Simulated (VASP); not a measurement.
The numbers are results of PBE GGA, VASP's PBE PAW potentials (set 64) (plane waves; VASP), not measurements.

VASP input:

**INCAR**
```
# general
SYSTEM  = Sr
PREC    = Accurate
ENCUT   = 480   # plane-wave cut-off (eV)
LREAL   = .False.   # projection in real space or not
LASPH   = .True.   # aspherical one-centre terms

# electronic loop
EDIFF   = 1E-7   # SCF stop (eV)
NELM    = 100
ALGO    = Normal
LMAXMIX = 4

# smearing
ISMEAR  = 0
SIGMA   = 0.05   # width (eV)

# functional
GGA     = PE   # PBE

# ions
IBRION  = 2   # conjugate gradients
NSW     = 40   # most ionic steps
ISIF    = 3   # ions, shape and volume
EDIFFG  = -0.01   # ionic stop
PSTRESS = 300

# output
LWAVE   = .False.
LCHARG  = .False.
```

POSCAR:
```
Sr
1.0
  0.0000000000   2.3082120679   2.3082120679
  2.3082120679   0.0000000000   2.3082120679
  2.3082120679   2.3082120679   0.0000000000
Sr
1
Cartesian
  0.0000000000   0.0000000000   0.0000000000
```

KPOINTS:
```
Automatic
0
gamma
 8 8 8
0 0 0
```

POTCAR, in this order: Sr_sv (PBE.64 set). Program: vasp_std.

Predict the energy per atom (σ→0, without the pressure–volume term), band gap (on the k-mesh).

```json
{
 "energy per atom (σ→0)": "0.068 eV/atom",
 "band gap (on the k-mesh)": "none (metal, semimetal or under 0.01 eV)"
}
```

File OSZICAR:
```
...
DAV:   7     0.674533666112E-01    0.14300E-01   -0.72428E-02   710   0.166E+00    0.865E-01
DAV:   8     0.672720225238E-01   -0.18134E-03   -0.42087E-03   557   0.600E-01    0.295E-01
DAV:   9     0.673056747984E-01    0.33652E-04   -0.94950E-05   700   0.869E-02    0.606E-02
DAV:  10     0.673114135139E-01    0.57387E-05   -0.13526E-05   730   0.475E-02    0.203E-02
DAV:  11     0.673118627332E-01    0.44922E-06   -0.36040E-07   727   0.352E-03    0.368E-03
DAV:  12     0.673123501216E-01    0.48739E-06   -0.34928E-08   302   0.161E-03    0.135E-04
DAV:  13     0.673123266525E-01   -0.23469E-07   -0.87503E-09   276   0.614E-04
   1 F= 0.46727169E+01 E0= 0.46736228E+01  d E =0.467272E+01
```

The compound is Sr in the fcc structure. It was relaxed first under an external pressure of 30 GPa. Symmetry holds it in fcc, which isn't the stable phase of Sr at this pressure. F and E0 in the last line of OSZICAR include the pressure–volume term; the energy per atom doesn't.
